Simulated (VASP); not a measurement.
Consider the following.

```
CoGa
1.0
    2.87897     0.00000     0.00000
    0.00000     2.87897     0.00000
    0.00000     0.00000     2.87897
Ga Co
1 1
Direct
  0.50000   0.50000   0.50868
  0.00000   0.00000   0.00000
```

All values below come from PBE GGA, VASP's PBE PAW potentials (set 64) (plane waves; VASP). Settings: 480 eV cut-off, 12×12×12 Γ-centred mesh, first-order Methfessel-Paxton smearing of 0.10 eV, potentials Ga_d Co.

Problem. Estimate the energy per atom (σ→0), largest force, band gap (on the k-mesh) with the smallest direct gap where there is one.

Solution. 
band gap (on the k-mesh): none (metal, semimetal or under 0.01 eV)
energy per atom (σ→0): -5.239 eV/atom
largest force: 0.156 eV/Å

The compound is CoGa in the CsCl type structure. This cell was strained or had an atom moved on purpose. The run is not spin-polarised, so no magnetic state was tried.
